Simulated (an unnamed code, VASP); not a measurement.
## NiTe2 (1T-NiTe2 bilayer, AA): VASP beside the unnamed code

Aim: how closely do two programs agree when they are given the same cell, functional and k mesh? The structure shown is the end of the unnamed-code relaxation below.

Program: the unnamed code. Level of theory: plane waves, with VASP 6.6.1 beside it; PBE with D3(BJ). Results are calculated unless marked as measured.

## Step 1: The starting structure

The cell holds 6 atoms: 4 Te and 2 Ni. Cell: a = 3.795 Å, b = 3.795 Å, c = 47.608 Å, α = 90.0°, β = 90.0°, γ = 120.0°. Vacuum lies along c.

## Step 2: unnamed code: relaxation, PBE with D3(BJ)

The unnamed code runs on its default PAW (the set named soft_2) files.

This run makes the geometry at which the two programs are then compared.

The input, input.yaml:

```yaml
crystal:
  lattice:
    - [3.78, 0.0, 0.0]
    - [-1.89, 3.2735760263, 0.0]
    - [0.0, 0.0, 47.6079233207]
  atoms:
    - { symbol: Te, position: [0.6666666667, 0.3333333333, 0.4127464218] }
    - { symbol: Ni, position: [0.0, 0.0, 0.4390441627] }
    - { symbol: Te, position: [0.3333333333, 0.6666666667, 0.4653419035] }
    - { symbol: Te, position: [0.6666666667, 0.3333333333, 0.5346580965] }
    - { symbol: Ni, position: [0.0, 0.0, 0.5609558373] }
    - { symbol: Te, position: [0.3333333333, 0.6666666667, 0.5872535782] }
  periodic: [true, true, false]
kpoints:
  mp_grid: { grid: [12, 12, 1] }
hamiltonian:
  xc: pbe
  dispersion: d3bj
scf:
  occupations: { method: fermi_dirac, width: 0.05 }
  convergence: { dr2_threshold: 1.0e-09 }
relax:
  f_tol: 0.004
  max_steps: 90
  cell: {}
output:
  write_potential: true
  write_density: true
  volumetric_format: npy
```

Started as:

```console
$ dft run input.yaml --threads 4 --pin off --max-ram 6144MiB --backend cpu --events-out ev --progress --plain --runs-dir out
```

Numbers of over 12 decimals in the logs are rounded to 6 here.

The program printed:

```text
Warning: relax.cell: scf.convergence.dr2_threshold = 1e-9 eV is looser than the 1.79008263972e-10 eV advised for a relaxation that steers and ends on the stress (1e-10 eV for each atom of the cell: 6, times the square of relax.cell.stress_2d_tol = 0.05 N/m over 18.3 Å (the atoms' height at the walk's start and 5 Å past either face), 2.731e-2 GPa, over a crystal's default 0.05). What an SCF threshold leaves in a stress goes as its square root, and in the free energy as the threshold itself, and one threshold admits the most on a small cell: [figures from the program's tests cut] Set scf.convergence.dr2_threshold to 1.79008263972e-10 eV or tighter. [rest of the remark cut]
Engine: dft, aarch64-unknown-linux-gnu
Pseudopotentials: kind: paw
Pseudopotential: Te, paw, valence charge 16, recommended cutoff 420 eV (normal), Te.paw
Pseudopotential: Ni, paw, valence charge 18, recommended cutoff 420 eV (normal), Ni.paw
Functional definition: PBE
  parameter kappa = 0.804
  parameter beta = 0.066725
  exchange = pbe_x(kappa = kappa, mu = beta*pi^2/3)
  correlation = pbe_c(beta = beta)
Crystal: 6 atoms, lattice volume = 589.106 Å³
Basis set: ecut = 420 eV, 11571 PW (Γ), exchange–correlation on 54×54×640 points (8 copies of the dense FFT grid, shifted against one another)
Bands: 60, of which v1, the nominal top of the filled ones, is band 50 counted from 1 (49 counted from 0)
Symmetry: 12 space group operations
Space group: P-3m1 (ITA 164), of the structure as read, at distance tolerance 8.4e-5 Å
k-points: 19 of 144
Non-local potential: Te, projectors of the file, l = 0: 2, l = 1: 2, l = 2: 2, l = 3: 2
Non-local potential: Ni, projectors of the file, l = 0: 3, l = 1: 2, l = 2: 3, l = 3: 1
PAW form: soft (Blöchl's): semilocal exchange-correlation on the pseudo side does not see the compensation charge
PAW one-centre angular grid: Te, 590 points (default); XC on 64 Gauss nodes
PAW one-centre angular grid: Ni, 590 points (default); XC on 64 Gauss nodes
Initial density: superposition of atomic densities (neutral atoms: chi_scale 0, normalization atom), corrected by the library's trained network
Initial wavefunctions: pseudopotential atomic-orbital guess
Functional: x = pbe(κ = 0.804, μ = 0.219515), c = pbe(β = 0.066725)
SCF iter   1: F=—  HF=-39602.431913 eV  |F-HF|=—  |Δ(HF+E_count)|=         —  Δρ=1.75e-3  dr2=2.22e-2  ethr=1.77e-3  ⟨swp⟩=16.8  Hψ=7210  notcnv=0  defer=20
preconditioner: auto → LDOS  [metal: Δε(μ)=0.027 eV  Ē_g=8.049 eV  σ=0.050 eV  W_gap=0.13  n_scr=96 (ndim 8)  ℏωp=10.1 eV  f_vac=0.744  D(μ)=3.82/eV (n_scr^D=16)  β→1.0]
SCF iter   2: F=—  HF=-39602.423078 eV  |F-HF|=—  |Δ(HF+E_count)|=   8.84e-3  Δρ=9.89e-4  dr2=4.00e-3  ethr=2.22e-5  ⟨swp⟩=4.3  Hψ=3143  notcnv=0  defer=35
SCF iter   3: F=—  HF=-39602.423463 eV  |F-HF|=—  |Δ(HF+E_count)|=   3.85e-4  Δρ=6.37e-4  dr2=1.96e-3  ethr=4.00e-6  ⟨swp⟩=3.2  Hψ=2082  notcnv=0  defer=35
SCF iter   4: F=—  HF=-39602.423322 eV  |F-HF|=—  |Δ(HF+E_count)|=   1.41e-4  Δρ=1.93e-4  dr2=3.12e-4  ethr=1.96e-6  ⟨swp⟩=2.0  Hψ=1406  notcnv=0  defer=35
SCF iter   5: F=—  HF=-39602.423288 eV  |F-HF|=—  |Δ(HF+E_count)|=   3.41e-5  Δρ=7.41e-5  dr2=3.39e-5  ethr=3.12e-7  ⟨swp⟩=2.2  Hψ=1745  notcnv=0  defer=35
SCF iter   6: F=—  HF=-39602.423281 eV  |F-HF|=—  |Δ(HF+E_count)|=   6.90e-6  Δρ=1.41e-5  dr2=1.57e-6  ethr=3.39e-8  ⟨swp⟩=3.0  Hψ=1776  notcnv=0  defer=35
SCF iter   7: F=—  HF=-39602.423332 eV  |F-HF|=—  |Δ(HF+E_count)|=   5.12e-5  Δρ=1.30e-5  dr2=7.38e-7  ethr=1.57e-9  ⟨swp⟩=3.0  Hψ=2291  notcnv=0  defer=35
SCF iter   8: F=—  HF=-39602.423332 eV  |F-HF|=—  |Δ(HF+E_count)|=   9.66e-8  Δρ=1.57e-6  dr2=2.43e-8  ethr=7.38e-10  ⟨swp⟩=2.7  Hψ=1840  notcnv=0  defer=35
SCF iter   9: F=—  HF=-39602.423333 eV  |F-HF|=—  |Δ(HF+E_count)|=   3.10e-7  Δρ=6.49e-7  dr2=2.02e-9  ethr=2.43e-11  ⟨swp⟩=3.2  Hψ=2389  notcnv=0  defer=35
SCF iter  10: F=-39602.423333 eV  HF=-39602.423333 eV  |F-HF|=5.28e-9  |Δ(HF+E_count)|=   1.26e-7  Δρ=3.83e-7  dr2=6.86e-10  ethr=1.00e-12  ⟨swp⟩=11.8  Hψ=8097  notcnv=0
SCF 1 converged in 10 iterations: F = -39602.423333 eV  dr2 = 6.86e-10
  greatest PAW one-centre occupation: 1.001 electrons in one spin orbital (limit 2), on the Ni atom at site 4 (counted from 0), in its partial waves of l = 1
[...]
iter 7 met the thresholds in force, and the SCF goes on: an eigenvalue changes by 2.57 meV, over its tolerance of 1.09 meV (output.eigenvalues, Limitations)
SCF iter   7: F=-39602.763012 eV  HF=-39602.763012 eV  |F-HF|=4.19e-8  |Δ(HF+E_count)|=   1.53e-8  Δρ=3.48e-7  dr2=4.94e-10  ethr=1.00e-12  ⟨swp⟩=9.6  Hψ=7784  notcnv=0
Mixer restart at iter 7: flushing history
SCF iter   8: F=-39602.763012 eV  HF=-39602.763012 eV  |F-HF|=6.11e-8  |Δ(HF+E_count)|=   4.68e-8  Δρ=3.58e-6  dr2=6.23e-8  ethr=1.00e-12  ⟨swp⟩=3.1  Hψ=2204  notcnv=0  κ⁻¹=1.0e0(r=1)
SCF iter   9: F=-39602.763012 eV  HF=-39602.763012 eV  |F-HF|=4.07e-10  |Δ(HF+E_count)|=   5.57e-9  Δρ=6.69e-8  dr2=1.98e-10  ethr=1.00e-12  ⟨swp⟩=11.4  Hψ=8196  notcnv=0
SCF 8 converged in 9 iterations: F = -39602.763012 eV  dr2 = 1.98e-10
relax step   8: F+E_penalty+E_count = -39602.76301186 eV  Δ(F+E_penalty+E_count) = -2.378e-4 eV  max|allowed force component| = 1.500e-3 eV/Å  Δτ_max = 0.0000 Å  P = +0.004 N/m  Ω = 593.760 Å³  fix = [c, alpha, beta]  reactions: c +0.000 N/m  stress off target by 3.97e-3 N/m on what of the cell is left free  SCF on the basis re-selected at this cell (its energy is not comparable with the rows above)  (9 SCF iters)
basis re-selected at this cell: Δ(F+E_penalty+E_count) = -2.378e-4 eV, ΔP = -0.002 N/m vs the last step (what re-selecting the basis moved, of the pressure what is left beyond the Pulay correction that the steps carried, after the strain that the cell walked since its last selection, with what the two solves' SCF thresholds leave and, on support functions, any second-order correction that the steps lacked; it is no m [...]
WARN: The output density's exchange-correlation potential varies sharply where the density is thin. Do not read a vacuum level from v_tot or v_xc, or from such a field of the output density. On a cell that repeats whose density bears no net charge and no dipole along the vacuum's axis use v_es (v_loc + v_h of the components); under efield.dipole_correction with no amplitude use v_es + v_field, which holds any externa [...]
SCF converged after 9 iterations
an eigenvalue changed by more than its tolerance at an iteration that met the thresholds in force, so the SCF went on 2 times, its first undamped step at iteration 7: the last check found none over its tolerance
Free energy (F): -39602.763012 eV
Harris-Foulkes:  -39602.763012 eV  (|F-HF|=4.07e-10)
Internal energy: -39602.729149 eV  (E = F + TS)
E sigma→0 (E₀):  -39602.746080 eV
Entropy (-TS):   -0.033863 eV (-5.644 meV/atom)
Fermi energy:    -4.546603 eV
--- Per-component energies (eV) ---
  E_band       = -3321.054187
  E_kinetic    = 1292.499723
  E_local      = -638600.989889  (includes V_loc(G=0)·N_el)
  E_nonlocal   = 33.450286
  E_hartree    = 318584.802585
  E_xc         = -668.023875
  E_vxc        = -637.045746  (∫ρ·V_xc dr)
  E_paw        = -21913.426022  (= ΣΔE_a)
  E_vpaw       = -2578.580930  (= ΣTr[D̂ρ^β])
  E_aug_tail   = 0.000178  (compensation charges beyond the density's cutoff)
  E_ewald      = 301671.388916
  E_disp       = -2.431050  (pairwise vdW)
  E_smearing   = -0.033863  (= −TS)
  E_closure    = 0.000000  (closes the sum)
  Σ components = -39602.763012   (vs F -39602.763012, Δ=0.00e0)
--- Forces (eV/Å), atoms counted from 1 ---
  atom   1  Te    -0.00000000    -0.00000000    -0.00006068
  atom   2  Ni     0.00000000    -0.00000000    -0.00107470
  atom   3  Te     0.00000000     0.00000000     0.00150033
  atom   4  Te     0.00000000    -0.00000000    -0.00150033
  atom   5  Ni     0.00000000     0.00000000     0.00107470
  atom   6  Te     0.00000000     0.00000000     0.00006068
  max |Σ_I F_I| component: 9.49e-20 eV/Å
--- 2D stress c σ (N/m, compression-positive) ---
        0.003972       0.000000       0.000000
       -0.000000       0.003972       0.000000
        0.000000       0.000000       0.000000
  P = ½ c Tr σ = 0.0040 N/m
--- Band table (eV; the first three rows and the last of 19) ---
  k-point 0: bands = [... 46 lower, -4.5168, -4.1264, -4.1264, -3.3501, -3.1850, -3.1850, -2.8284, -2.8284, ... 6 higher]
  k-point 1: bands = [... 46 lower, -4.7206, -4.6442, -4.2880, -3.7011, -3.2635, -3.2289, -3.0619, -2.7941, ... 6 higher]
  k-point 2: bands = [... 46 lower, -5.1656, -5.0830, -4.7137, -4.6455, -3.9927, -3.3453, -2.9559, -2.7481, ... 6 higher]
  k-point 18: bands = [... 46 lower, -6.3098, -6.3098, -6.0859, -6.0859, -4.6364, -4.6364, -3.2414, -3.2414, ... 6 higher]
  the weakly bound empty levels are not read free of the cell's end (no_gap_told)
--- Relaxed structure (7 steps of the walk, 7 accepted, 1 SCFs on fresh bases) ---
  F+E_penalty+E_count = -39602.76301186 eV   max|allowed force component| = 1.500e-3 eV/Å   (the final SCF, on the basis selected at the relaxed cell)
  cell:  # Å, volume = 593.7600 Å³
    - [3.794902, 0, 0]
    - [-1.897451, 3.286481, 0]
    - [0, 0, 47.6079233207]
  atoms:
    - { symbol: Te, position: [0.666667, 0.333333, 0.416928] }
    - { symbol: Ni, position: [0, 0, 0.445549] }
    - { symbol: Te, position: [0.333333, 0.666667, 0.473093] }
    - { symbol: Te, position: [0.666667, 0.333333, 0.526907] }
    - { symbol: Ni, position: [0, 0, 0.554451] }
    - { symbol: Te, position: [0.333333, 0.666667, 0.583072] }
```

Elapsed: 98 s, on 4 threads of Arm Neoverse V1, shared host; peak memory 1.5 GiB.

## Step 3: VASP: single point, PBE with D3(BJ)

The same cell, functional, mesh and smearing now go to VASP, with its own data sets.

Lines of VASP's logs that name or quote its potential files are left out.

The input, INCAR:

```
SYSTEM = NiTe2
PREC = Accurate
ENCUT = 520
EDIFF = 1E-06
NELM = 120
ISMEAR = -1
SIGMA = 0.05
LREAL = .FALSE.
ALGO = Normal
GGA = PE
IVDW = 12
NBANDS = 28
LASPH = .TRUE.
LORBIT = 11
LWAVE = .FALSE.
LCHARG = .FALSE.
ISIF = 2
LDIPOL = .TRUE.
IDIPOL = 3
DIPOL = 0.5 0.5 0.5
LVHAR = .TRUE.
GGA_COMPAT = .FALSE.
NELMDL = -8
KPAR = 2
```

The input, POSCAR:

```
NiTe2
1.0
    3.7949016228      0.0000000000      0.0000000000
   -1.8974508114      3.2864812102      0.0000000000
    0.0000000000      0.0000000000     47.6079233207
Te Ni
4 2
Direct
    0.6666666667      0.3333333333      0.4169276525
    0.3333333333      0.6666666667      0.4730932679
    0.6666666667      0.3333333333      0.5269067321
    0.3333333333      0.6666666667      0.5830723475
    0.0000000000      0.0000000000      0.4455492338
    0.0000000000      0.0000000000      0.5544507662
```

The input, KPOINTS:

```
Automatic mesh
0
Gamma
12 12 1
0 0 0
```

The projector-augmented-wave data sets are Te and Ni (PBE family, release 64).

Started as:

```console
$ mpirun -np 2 vasp_std
```

The program printed:

```text
[banner, memory and clock lines left out]
running    2 mpi-ranks, on    1 nodes
 distrk:  each k-point on    1 cores,    2 groups
 distr:  one band on    1 cores,    1 groups

 POSCAR found type information on POSCAR TeNi
 POSCAR found :  2 types and       6 ions
 LDA part: xc-table for (Slater+PW92), standard interpolation
 POSCAR, INCAR and KPOINTS ok, starting setup
 FFT: planning ... GRIDC
 FFT: planning ... GRID_SOFT
 FFT: planning ... GRID
 WAVECAR not read
 entering main loop
       N       E                     dE             d eps       ncg     rms          rms(c)
DAV:   1     0.300023404898E+03    0.30002E+03   -0.14132E+04  1072   0.114E+03
DAV:   2     0.718495880367E+01   -0.29284E+03   -0.28273E+03  1456   0.254E+02
DAV:   3    -0.252393904663E+02   -0.32424E+02   -0.31775E+02  1280   0.961E+01
DAV:   4    -0.267541938944E+02   -0.15148E+01   -0.14582E+01  1420   0.208E+01
DAV:   5    -0.267958987507E+02   -0.41705E-01   -0.41622E-01  1432   0.350E+00
DAV:   6    -0.267969696105E+02   -0.10709E-02   -0.10707E-02  1412   0.552E-01
DAV:   7    -0.267970204444E+02   -0.50834E-04   -0.50833E-04  1484   0.110E-01
DAV:   8    -0.267970225356E+02   -0.20912E-05   -0.20909E-05  1360   0.188E-02    0.204E+01
DAV:   9    -0.359000340719E+02   -0.91030E+01   -0.83777E+01  1204   0.154E+02    0.339E+01
DAV:  10    -0.262284520356E+02    0.96716E+01   -0.15426E+01  1296   0.752E+01    0.135E+01
DAV:  11    -0.256098185264E+02    0.61863E+00   -0.16977E+01  1472   0.757E+01    0.126E+01
DAV:  12    -0.246092387612E+02    0.10006E+01   -0.46373E+00  1404   0.300E+01    0.401E+00
DAV:  13    -0.246162740736E+02   -0.70353E-02   -0.47774E-01  1596   0.761E+00    0.362E+00
DAV:  14    -0.245967066435E+02    0.19567E-01   -0.90468E-02  1372   0.470E+00    0.195E+00
[...]
DAV:  23    -0.245945578893E+02   -0.68416E-04   -0.45488E-06  1004   0.951E-03    0.658E-03
DAV:  24    -0.245945814170E+02   -0.23528E-04   -0.11401E-06   852   0.750E-03    0.111E-02
DAV:  25    -0.245946094007E+02   -0.27984E-04   -0.17843E-06   824   0.758E-03    0.243E-03
DAV:  26    -0.245946176125E+02   -0.82118E-05   -0.33792E-07   796   0.433E-03    0.201E-03
DAV:  27    -0.245946238546E+02   -0.62422E-05   -0.21316E-07   700   0.629E-03    0.201E-03
DAV:  28    -0.245946264187E+02   -0.25641E-05   -0.90674E-08   716   0.247E-03    0.663E-04
DAV:  29    -0.245946279164E+02   -0.14978E-05   -0.50294E-08   672   0.242E-03    0.756E-04
DAV:  30    -0.245946289151E+02   -0.99861E-06   -0.37503E-08   680   0.189E-03
   1 F= -.27025688E+02 E0= -.27008275E+02  d E =-.348252E-01
```

Hardware: 2 MPI ranks of Intel Xeon Platinum 8581C at 2.10GHz (Emerald Rapids), shared host.

Parts of OUTCAR (step 3):

```text
ion  position               nearest neighbor table
   1  0.667  0.333  0.417-   5 2.58   5 2.58   5 2.58   2 3.46   2 3.46   2 3.46
   2  0.333  0.667  0.473-   5 2.55   5 2.55   5 2.55   3 3.37   3 3.37   3 3.37   1 3.46   1 3.46
                             1 3.46
   3  0.667  0.333  0.527-   6 2.55   6 2.55   6 2.55   2 3.37   2 3.37   2 3.37   4 3.46   4 3.46
                             4 3.46
   4  0.333  0.667  0.583-   6 2.58   6 2.58   6 2.58   3 3.46   3 3.46   3 3.46
   5  0.000  0.000  0.446-   2 2.55   2 2.55   2 2.55   1 2.58   1 2.58   1 2.58
   6  0.000  0.000  0.554-   3 2.55   3 2.55   3 2.55   4 2.58   4 2.58   4 2.58

  LATTYP: Found a hexagonal cell.
 ALAT       =     3.7949016228
 C/A-ratio  =    12.5452325390

 Subroutine GETGRP returns: Found 12 space group operations
 (whereof 12 operations were pure point group operations)

The static configuration has the point symmetry D_3d.

 Found     19 irreducible k-points:

   k-points           NKPTS =     19   k-points in BZ     NKDIM =     19   number of bands    NBANDS=     28

   dimension x,y,z NGX =    28 NGY =   28 NGZ =  360
   dimension x,y,z NGXF=    56 NGYF=   56 NGZF=  720

   ENCUT  =  520.0 eV  38.22 Ry    6.18 a.u.   7.06  7.06 88.52*2*pi/ulx,y,z

   NELECT =      44.0000    total number of electrons

 k-points in reciprocal lattice and weights: Automatic mesh
   0.00000000  0.00000000  0.00000000       0.007
   0.08333333 -0.00000000  0.00000000       0.042
   0.16666667  0.00000000  0.00000000       0.042
   0.25000000  0.00000000  0.00000000       0.042
   0.33333333  0.00000000  0.00000000       0.042
   0.41666667  0.00000000  0.00000000       0.042
   0.50000000  0.00000000  0.00000000       0.021
   0.08333333  0.08333333  0.00000000       0.042
   0.16666667  0.08333333  0.00000000       0.083
[...]
0.33333333  0.25000000  0.00000000       0.083
   0.33333333  0.33333333  0.00000000       0.014

 dipolmoment           0.000000      0.000000      0.000000 electrons x Angstroem

 average (electrostatic) potential at core
       1 -96.4095       2 -96.6876       3 -96.6876       4 -96.4095       5 -93.4714
       6 -93.4714

 E-fermi :  -1.6434

 k-point     1 :       0.0000    0.0000    0.0000
  band No.  band energies     occupation
    ...
     15      -3.4499      2.00000
     16      -3.1754      2.00000
     17      -2.7365      2.00000
     18      -1.5993      0.58574
     19      -1.5993      0.58574
     20      -1.2056      0.00032
     21      -1.2056      0.00032
     22      -0.4344      0.00000
     23      -0.2832      0.00000
     24      -0.2832      0.00000
    ...

 k-point     2 :       0.0833   -0.0000    0.0000
  band No.  band energies     occupation
    ...
     16      -3.2442      2.00000
     17      -2.6266      2.00000
     18      -2.1379      1.99990
     19      -1.8056      1.92490
     20      -1.7280      1.68898
     21      -1.3698      0.00836
     22      -0.7930      0.00000
     23      -0.3635      0.00000
     24      -0.3253      0.00000
     25      -0.1503      0.00000
    ...

 k-point     3 :       0.1667    0.0000    0.0000
  band No.  band energies     occupation
    ...
     18      -2.6423      2.00000
     19      -2.2545      1.99999
     20      -2.1683      1.99994
     21      -1.7996      1.91575
     22      -1.7407      1.74998
     23      -1.0902      0.00003
     24      -0.4401      0.00000
     25      -0.0479      0.00000
     26       0.1561      0.00000
     27       2.6586      0.00000
    ...

 Edisp (eV)   -2.43106

  Total      -0.06477    -0.06477    -0.03952     0.00000     0.00000     0.00000
  in kB      -0.17477    -0.17477    -0.10664     0.00000     0.00000     0.00000
  external pressure =       -0.15 kB  Pullay stress =        0.00 kB

  energy-cutoff  :      520.00
  volume of cell :      593.76
      direct lattice vectors                 reciprocal lattice vectors
     3.794901623  0.000000000  0.000000000     0.263511442  0.152138402  0.000000000
    -1.897450811  3.286481210  0.000000000     0.000000000  0.304276804  0.000000000
     0.000000000  0.000000000 47.607923321     0.000000000  0.000000000  0.021004907

 POSITION                                       TOTAL-FORCE (eV/Angst)
 -----------------------------------------------------------------------------------
      1.89745      1.09549     19.84906         0.000000     -0.000000      0.001274
     -0.00000      2.19099     22.52299        -0.000000      0.000000      0.013279
      1.89745      1.09549     25.08494        -0.000000     -0.000000     -0.013279
     -0.00000      2.19099     27.75886        -0.000000      0.000000     -0.001274
      0.00000      0.00000     21.21167        -0.000000      0.000000     -0.003315
      0.00000      0.00000     26.39625         0.000000     -0.000000      0.003315
 -----------------------------------------------------------------------------------
    total drift:                                0.000000     -0.000000      0.000000

  FREE ENERGIE OF THE ION-ELECTRON SYSTEM (eV)
  ---------------------------------------------------
  free  energy   TOTEN  =       -27.0256879540 eV

  energy  without entropy=      -26.9908627670  energy(sigma->0) =      -27.00827536

 vacuum level on the upper side and lower side of the slab         2.914         2.914

 total charge
# of ion       s       p       d       tot
------------------------------------------
    1        1.394   1.892   0.050   3.335
    2        1.405   1.874   0.069   3.347
    3        1.405   1.874   0.069   3.347
    4        1.394   1.892   0.050   3.335
    5        0.446   0.524   8.389   9.360
    6        0.446   0.524   8.389   9.360
--------------------------------------------------
tot          6.490   8.580  17.015  32.084

[... 3 further parts left out ...]
```

## Step 4: Differences

Known differences besides the potentials themselves: the unnamed code cuts the interaction across the vacuum, VASP repeats the sheet with a dipole correction (LDIPOL); the data sets hold 100 valence electrons in the unnamed code (on its default PAW (the set named soft_2) files) and 44 in VASP; the cutoff is 420 eV in the unnamed code and 520 eV in VASP. Total energies have different zeros and are not compared.

The largest component of a force difference here is 12 meV/Å. Where the cell holds vacuum, a pressure given here is an average over it and none of the material.

## Step 5: Results

| Item | Value |
| --- | --- |
| r.m.s. force difference (single point, PBE with D3(BJ)) | 4.0 meV/Å |

The r.m.s. force difference is 4.0 meV/Å (single point, PBE with D3(BJ)), within the 12 meV/Å picked in this series as the mark of a large difference. The data sets hold unlike numbers of valence electrons (100 in the unnamed code and 44 in VASP), so part of the differences may come from the potentials. Such differences can come from data sets, numerical settings and the points named under the comparisons, not from the functional's error against experiment.

[Lines on the potential files, build, host, timing and source positions are cut from VASP's logs without a mark.]

[Logs are printed without paths, hosts, clocks, repeated set-up lines and the standing remarks that a program may print on its own settings, such as how far it seeks lower states.]

[Hosts, paths, dates, database ids (printed as entryN), source tags and the programs' standing remarks are cut or masked in the printed files.]

[VASP runs that did not converge can be left out without a line of their own.]
